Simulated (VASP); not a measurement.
# Ba2TeS (CuAu-ordered zincblende type (invented)) in VASP: further runs

The runs below take Ba2TeS (CuAu-ordered zincblende type (invented)) through single point, with PBE.

All numbers are computed with VASP 6.6.1; they aren't measurements. Logs are shortened: lines on timing, memory, paths and dates and some standing lists are left out, and cuts for length are marked.

## 1. The cell of the first run

It takes space group P-4m2 (No. 115, tetragonal). The conventional cell has a = 5.251 Å, b = 5.251 Å, c = 7.348 Å, α = 90.00°, β = 90.00°, γ = 90.00°. S (site symmetry -4m2) has 4 Ba at 3.07 Å within 4.0 Å. Within 4.4 Å of Te (site symmetry -4m2) lie 4 Ba at 3.35 Å. Within 4.0 Å of Ba (site symmetry 2mm) lie 2 S at 3.07 Å and 2 Te at 3.35 Å.

## 2. Single point, PBE (strain zz of -0.005, then relaxed in part)

Contents of INCAR:

```
PREC = Accurate
ENCUT = 520
EDIFF = 1E-7
ISMEAR = 0
SIGMA = 0.01
LREAL = F
LASPH = T
NELM = 60
ALGO = Normal
ISIF = 2
LWAVE = F
LCHARG = F
GGA = PE
NBANDS = 24
```

Contents of KPOINTS:

```
regular mesh
0
Gamma
  4 4 4
```

Contents of POSCAR:

```
Ba2TeS
1.0
    5.2513255537      0.0000000000      0.0000000000
    0.0000000000      5.2513255537      0.0000000000
    0.0000000000      0.0000000000      7.3475470221
S Te Ba
1 1 2
Direct
    0.0000000000      0.0000000000      0.0000000000
    0.5000000000      0.5000000000      0.5000000000
    0.0000000000      0.5000000000      0.2169063649
    0.5000000000      0.0000000000      0.7830936351
```

Potentials or basis: VASP PAW PBE potentials, release 64 (S, Te, Ba_sv).

The run is started by

```console
$ cat potpaw_PBE.64/S/POTCAR potpaw_PBE.64/Te/POTCAR potpaw_PBE.64/Ba_sv/POTCAR > POTCAR
$ mpirun -np 1 vasp_std > vasp.out
```

OUTCAR:

```text
PREC = Accurate
   ENCUT = 520
   EDIFF = 1E-7
   ISMEAR = 0
   LREAL = F
   LASPH = T
   NELM = 60
   ISIF = 2
   GGA = PE

 ion  position               nearest neighbor table
   1  0.000  0.000  0.000-   3 3.07   4 3.07   3 3.07   4 3.07
   2  0.500  0.500  0.500-   3 3.35   4 3.35   4 3.35   3 3.35
   3  0.000  0.500  0.217-   1 3.07   1 3.07   2 3.35   2 3.35
   4  0.500  0.000  0.783-   1 3.07   1 3.07   2 3.35   2 3.35

  LATTYP: Found a simple tetragonal cell.
 ALAT       =     5.2513255537
 C/A-ratio  =     1.3991794923

  Lattice vectors:

 A1 = (   5.2513255537,   0.0000000000,   0.0000000000)
 A2 = (   0.0000000000,   5.2513255537,   0.0000000000)
 A3 = (   0.0000000000,   0.0000000000,   7.3475470221)

Analysis of symmetry for initial positions (statically):
=====================================================================
 Subroutine PRICEL returns:
 Original cell was already a primitive cell.

 Routine SETGRP: Setting up the symmetry group for a
 simple tetragonal supercell.

 Subroutine GETGRP returns: Found  8 space group operations
 (whereof  8 operations were pure point group operations)
 out of a pool of 16 trial point group operations.

The static configuration has the point symmetry D_2d.

Analysis of symmetry for dynamics (positions and initial velocities):
=====================================================================
 Subroutine PRICEL returns:
 Original cell was already a primitive cell.

 Routine SETGRP: Setting up the symmetry group for a
 simple tetragonal supercell.

 Subroutine GETGRP returns: Found  8 space group operations
 (whereof  8 operations were pure point group operations)
 out of a pool of 16 trial point group operations.

The dynamic configuration has the point symmetry D_2d.

 Subroutine INISYM returns: Found  8 space group operations
 (whereof  8 operations are pure point group operations),
 and found     1 'primitive' translations

----------------------------------------------------------------------------------------

                                     Primitive cell

  volume of cell :     202.6190

  direct lattice vectors                    reciprocal lattice vectors
     5.251325554  0.000000000  0.000000000     0.190428110  0.000000000  0.000000000
     0.000000000  5.251325554  0.000000000     0.000000000  0.190428110  0.000000000
     0.000000000  0.000000000  7.347547022     0.000000000  0.000000000  0.136099844

  length of vectors
     5.251325554  5.251325554  7.347547022     0.190428110  0.190428110  0.136099844

  position of ions in fractional coordinates (direct lattice)
     0.000000000  0.000000000  0.000000000
     0.500000000  0.500000000  0.500000000
     0.000000000  0.500000000  0.216906365
     0.500000000  0.000000000  0.783093635

  ion indices of the primitive-cell ions
   primitive index   ion index
                 1           1
                 2           2
                 3           3
                 4           4

----------------------------------------------------------------------------------------

 KPOINTS: regular mesh

Automatic generation of k-mesh.
 Grid dimensions read from file:
 generate k-points for:    4    4    4

 Generating k-lattice:

  Cartesian coordinates                     Fractional coordinates (reciprocal lattice)
     0.047607027  0.000000000  0.000000000     0.250000000  0.000000000  0.000000000
     0.000000000  0.047607027  0.000000000     0.000000000  0.250000000  0.000000000
     0.000000000  0.000000000  0.034024961     0.000000000  0.000000000  0.250000000

  Length of vectors
     0.047607027  0.047607027  0.034024961

  Shift w.r.t. Gamma in fractional coordinates (k-lattice)
     0.000000000  0.000000000  0.000000000

 Subroutine IBZKPT returns following result:
 ===========================================

 Found     18 irreducible k-points:

 Following reciprocal coordinates:
            Coordinates               Weight
  0.000000  0.000000  0.000000      1.000000
  0.250000  0.000000  0.000000      4.000000
  0.500000  0.000000  0.000000      2.000000
  0.250000  0.250000  0.000000      4.000000
  0.500000  0.250000  0.000000      4.000000
  0.500000  0.500000  0.000000      1.000000
[... 10 lines left out ...]
  0.500000  0.250000  0.500000      4.000000
  0.500000  0.500000  0.500000      1.000000
   k-points           NKPTS =     18   k-points in BZ     NKDIM =     18   number of bands    NBANDS=     24
   number of dos      NEDOS =    301   number of ions     NIONS =      4
   total plane-waves  NPLWV =  89600
   dimension x,y,z NGX =    40 NGY =   40 NGZ =   56
   dimension x,y,z NGXF=    80 NGYF=   80 NGZF=  112
   ions per type =               1   1   2
   NGX,Y,Z   is equivalent  to a cutoff of  12.66, 12.66, 12.67 a.u.
   NGXF,Y,Z  is equivalent  to a cutoff of  25.33, 25.33, 25.34 a.u.
 SYSTEM =  unknown system
   PREC   = accura    normal or accurate (medium, high low for compatibility)
   ISTART =      0    job   : 0-new  1-cont  2-samecut
   ICHARG =      2    charge: 1-file 2-atom 10-const
   ISPIN  =      1    spin polarized calculation?
   LNONCOLLINEAR =      F non collinear calculations
   LSORBIT =      F    spin-orbit coupling
   LASPH  =      T    aspherical Exc in radial PAW
   ENCUT  =  520.0 eV  38.22 Ry    6.18 a.u.   9.76  9.76 13.66*2*pi/ulx,y,z
   NELM   =     60;   NELMIN=  2; NELMDL= -5     # of ELM steps
   EDIFF  = 0.1E-06   stopping-criterion for ELM
   LREAL  =      F    real-space projection
   EDIFFG = 0.1E-05   stopping-criterion for IOM
   NSW    =      0    number of steps for IOM
   IBRION =     -1    ionic relax: 0-MD 1-quasi-New 2-CG
   NFREE  =      0    steps in history (QN), initial steepest desc. (CG)
   ISIF   =      2    stress and relaxation
   ISYM   =      2    0-nonsym 1-usesym 2-fastsym
   POTIM  = 0.5000    time-step for ionic-motion
   TEBEG  =    0.0;   TEEND  =   0.0 temperature during run
   PSTRESS=    0.0 pullay stress
   NELECT =      32.0000    total number of electrons
   NUPDOWN=      -1.0000    fix difference up-down
   EMIN   =  10.00;   EMAX   =-10.00  energy-range for DOS
   EFERMI =   0.00;   METHOD = LEGACY
   ISMEAR =     0;   SIGMA  =   0.01  broadening in eV -4-tet -1-fermi 0-gaus
   EFERMI_NEDOS =   21; number of points for ismear=-14 and -15
   IALGO  =     38    algorithm
   IMIX   =      4    mixing-type and parameters
     AMIX     =   0.40;   BMIX     =  1.00
     AMIX_MAG =   1.60;   BMIX_MAG =  1.00
  volume/ion in A,a.u.               =      50.65       341.84
  Fermi-wavevector in a.u.,A,eV,Ry     =   0.884908  1.672233 10.654205  0.783062
  Thomas-Fermi vector in A             =   2.005871
   LORBIT       =      0    0 simple, 1 ext, 2 COOP (PROOUT), +10 PAW based schemes
   GGA     = PE    functional components
   LHFCALC =     F    Hartree Fock is set to
   AEXX    =    0.0000 exact exchange contribution
   IVDW    =     0    specifies the selected vdW correction
   LEPSILON=     F    determine dielectric tensor
   LRPA    =     F    only Hartree local field effects (RPA)
 non-spin polarized calculation
 Gauss-broadening in eV      SIGMA  =   0.01
  energy-cutoff  :      520.00
  volume of cell :      202.62
 maximum number of plane-waves:      5508
 NGX is ok and might be reduce to    40
   NGX = 19   NGY = 19   NGZ = 27

 number of electron      32.0000003 magnetization

 Free energy of the ion-electron system (eV)
  ---------------------------------------------------
  ext. energy  EPLUGINS =         0.00000000
  ---------------------------------------------------
  free energy    TOTEN  =       -17.75766744 eV

  energy without entropy =      -17.75766744  energy(sigma->0) =      -17.75766744

 E-fermi :   0.2291     XC(G=0):  -6.9924

 val. band max:        0.1820961762   @ k =   0.0000   0.0000   0.0000
 cond. band min:       2.4419472838   @ k =   0.0000   0.0000   0.0000
 fundamental gap:      2.2598511076
 Fermi energy:         0.2291077962

 k-point     1 :       0.0000    0.0000    0.0000
  band No.  band energies     occupation
      1     -26.4762      2.00000
      2     -26.4628      2.00000
      3     -12.0740      2.00000
      4     -11.7621      2.00000
      5     -11.7621      2.00000
      6     -11.6683      2.00000
[... 16 lines left out ...]
     23       5.4278      0.00000
     24       5.6970      0.00000

 k-point     2 :       0.2500    0.0000    0.0000
  band No.  band energies     occupation
      1     -26.4730      2.00000
      2     -26.4636      2.00000
      3     -12.0793      2.00000
      4     -11.8162      2.00000
      5     -11.7532      2.00000
      6     -11.7457      2.00000
[... 16 lines left out ...]
     23       6.0213      0.00000
     24       6.0863      0.00000

 k-point     3 :       0.5000    0.0000    0.0000
  band No.  band energies     occupation
      1     -26.4673      2.00000
      2     -26.4669      2.00000
      3     -12.1012      2.00000
      4     -11.8981      2.00000
      5     -11.7764      2.00000
      6     -11.7434      2.00000
[... 16 lines left out ...]
     23       5.6535      0.00000
     24       5.9636      0.00000

 k-point     4 :       0.2500    0.2500    0.0000
  band No.  band energies     occupation
      1     -26.4704      2.00000
      2     -26.4638      2.00000
      3     -12.1092      2.00000
      4     -11.8736      2.00000
      5     -11.7716      2.00000
      6     -11.7535      2.00000
[... 16 lines left out ...]
     23       5.8869      0.00000
     24       6.1483      0.00000

 k-point     5 :       0.5000    0.2500    0.0000
  band No.  band energies     occupation
      1     -26.4660      2.00000
      2     -26.4658      2.00000
      3     -12.1560      2.00000
      4     -11.9407      2.00000
      5     -11.7752      2.00000
      6     -11.7401      2.00000
[... 289 lines left out ...]
 k-point    16 :       0.2500    0.2500    0.5000
  band No.  band energies     occupation
      1     -26.4692      2.00000
      2     -26.4649      2.00000
      3     -12.0942      2.00000
      4     -11.9046      2.00000
      5     -11.8005      2.00000
      6     -11.7128      2.00000
[... 16 lines left out ...]
     23       5.6885      0.00000
     24       5.7910      0.00000

 k-point    17 :       0.5000    0.2500    0.5000
  band No.  band energies     occupation
      1     -26.4660      2.00000
      2     -26.4658      2.00000
      3     -12.1593      2.00000
      4     -11.9395      2.00000
      5     -11.8006      2.00000
      6     -11.7156      2.00000
[... 16 lines left out ...]
     23       5.6877      0.00000
     24       5.7614      0.00000

 k-point    18 :       0.5000    0.5000    0.5000
  band No.  band energies     occupation
      1     -26.4647      2.00000
      2     -26.4647      2.00000
      3     -12.2110      2.00000
      4     -11.9292      2.00000
      5     -11.8351      2.00000
      6     -11.7338      2.00000
[... 16 lines left out ...]
     23       5.3160      0.00000
     24       6.2409      0.00000

------------------------ aborting loop because EDIFF is reached ----------------------------------------

  FORCE on cell =-STRESS in cart. coord.  units (eV):
  Direction    XX          YY          ZZ          XY          YZ          ZX
  --------------------------------------------------------------------------------------
  -------------------------------------------------------------------------------------
  Total        0.5368005      0.5368005      0.5192698      0.0000000      0.0000000     -0.0000000
  in kB        4.2446635      4.2446635      4.1060416      0.0000000      0.0000000     -0.0000000
  external PRESSURE =       4.1984562 kB  Pullay stress =       0.0000000 kB

 VOLUME and BASIS-vectors are now :
 -----------------------------------------------------------------------------
  energy-cutoff  :      520.00
  volume of cell :      202.62
      direct lattice vectors                 reciprocal lattice vectors
     5.251325554  0.000000000  0.000000000     0.190428110  0.000000000  0.000000000
     0.000000000  5.251325554  0.000000000     0.000000000  0.190428110  0.000000000
     0.000000000  0.000000000  7.347547022     0.000000000  0.000000000  0.136099844

 POSITION                                       TOTAL-FORCE (eV/Angst)
 -----------------------------------------------------------------------------------
      0.00000      0.00000      0.00000         0.000000      0.000000      0.000000
      2.62566      2.62566      3.67377         0.000000     -0.000000      0.000000
      0.00000      2.62566      1.59373        -0.000000      0.000000      0.017248
      2.62566      0.00000      5.75382         0.000000      0.000000     -0.017248
 -----------------------------------------------------------------------------------
    total drift:                                0.000000      0.000000     -0.000000

  FREE ENERGIE OF THE ION-ELECTRON SYSTEM (eV)
  ---------------------------------------------------
  free  energy   TOTEN  =       -17.7576674358 eV

  energy  without entropy=      -17.7576674358  energy(sigma->0) =      -17.75766744
```

Run time: 75 s. Hardware: 1 thread of Intel Xeon Platinum 8559C (Emerald Rapids), shared host; peak memory 0.33 GiB.

Results:

```yaml
Free_energy: -17.7577 eV
Pressure: 0.4 GPa
Largest_force: 0.017 eV/Å
Band_gap_on_the_k_mesh: 2.26 eV
```

Forces in eV/Å, atoms in the order of the input:
```
S    0.000  0.000  0.000
Te   0.000  0.000  0.000
Ba   0.000  0.000  0.017
Ba   0.000  0.000 -0.017
```

Caveat: the cell differs from its parent crystal (strain zz of -0.005, then relaxed in part); spin-orbit coupling is left out, which moves the levels of the heavy elements. A k mesh can miss the band edges.

## 3. Single point, PBE

This run uses another cell than the first one, of 51.05 Å³/atom.

Contents of INCAR:

```
ALGO = Normal
EDIFF = 1E-6
ENCUT = 520
GGA = PE
ISIF = 2
ISMEAR = 0
LASPH = T
LCHARG = F
LREAL = F
LWAVE = F
NBANDS = 24
NELM = 100
PREC = Accurate
SIGMA = 0.1
```

Contents of KPOINTS:

```
k-points
0
Gamma
  4 4 4
```

Contents of POSCAR:

```
Ba2TeS
1.0
    5.2389192422      0.0000000000      0.0000000000
    0.0000000000      5.2389192422      0.0000000000
    0.0000000000      0.0000000000      7.4402259327
S Te Ba
1 1 2
Direct
    0.0000000000      0.0000000000      0.0000000000
    0.5000000000      0.5000000000      0.5000000000
    0.0000000000      0.5000000000      0.2169666414
    0.5000000000      0.0000000000      0.7830333586
```

Potentials or basis: VASP PAW PBE potentials, release 64 (S, Te, Ba_sv).

The run is started by

```console
$ cat potpaw_PBE.64/S/POTCAR potpaw_PBE.64/Te/POTCAR potpaw_PBE.64/Ba_sv/POTCAR > POTCAR
$ mpirun -np 1 vasp_std > vasp.out
```

Wall time 68 s (1 thread of Intel Xeon Platinum 8559C (Emerald Rapids), shared host); peak memory 0.33 GiB.

Results (log left out):

* Free energy: -17.7606 eV
* Pressure: 0.2 GPa
* Largest force: 0.047 eV/Å
* Band gap on the k mesh: 2.21 eV

Forces on the atoms (eV/Å):
```
S    0.000  0.000  0.000
Te   0.000  0.000  0.000
Ba   0.000  0.000  0.047
Ba   0.000  0.000 -0.047
```

Levels at points of the mesh, in eV from the valence-band top:
```tsv
k point	band 14	band 15	band 16	band 17	band 18	band 19
(0.00, 0.00, 0.00)	-0.69	0.00	0.00	2.21	3.10	3.99
(0.50, 0.00, 0.00)	-0.62	-0.52	-0.07	3.21	3.67	4.03
(0.50, 0.50, 0.00)	-0.18	-0.18	-0.16	2.78	3.14	4.03
(0.00, 0.00, 0.50)	-0.78	-0.13	-0.13	3.06	3.52	4.12
(0.50, 0.00, 0.50)	-0.49	-0.48	-0.13	3.50	4.17	4.28
(0.50, 0.50, 0.50)	-0.48	-0.26	-0.14	2.75	3.15	3.67
```

Caveat: spin-orbit coupling is left out, which moves the levels of the heavy elements. A k mesh can miss the band edges.

[end of part 1 of 2]
